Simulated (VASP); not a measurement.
All values below come from PBE GGA, VASP's PBE PAW potentials (set 64) (plane waves; VASP 6.6.1).

VASP input:

INCAR:
```
! general
SYSTEM   =  Mg2Ge
PREC     =  Accurate
ENCUT    =  350
LREAL    =  F
LASPH    =  T

! electronic loop
EDIFF    =  1E-6
NELM     =  100
ALGO     =  Normal
LMAXMIX  =  4

! smearing
ISMEAR   =  0
SIGMA    =  0.05

! functional
GGA      =  PE

! output
LWAVE    =  F
LCHARG   =  T
```

### KPOINTS
```
Automatic mesh
0
gamma
  6 6 6
0 0 0
```

**POSCAR**
```
Mg2Ge
1.0
  0.0000000000   3.2058799412   3.2058799412
  3.2058799412   0.0000000000   3.2058799412
  3.2058799412   3.2058799412   0.0000000000
Mg Ge
2 1
direct
  0.2500000000   0.2500000000   0.2500000000
  0.7500000000   0.7500000000   0.7500000000
  0.0000000000   0.0000000000   0.0000000000
```

POTCAR, in this order: Mg Ge_d (PBE.64 set). Program: vasp_std.

Q: What will the output report for the number of irreducible k-points (NKPTS), largest plane-wave count, number of space-group operations, FFT grid (NGX, NGY, NGZ)?

A: 
```
Item                                           Value
--------------------------------------  ------------
number of irreducible k-points (NKPTS)            16
largest plane-wave count                        1002
number of space-group operations                  48
FFT grid (NGX, NGY, NGZ)                28 × 28 × 28
```

The compound is Mg2Ge in the antifluorite structure. It was relaxed first.
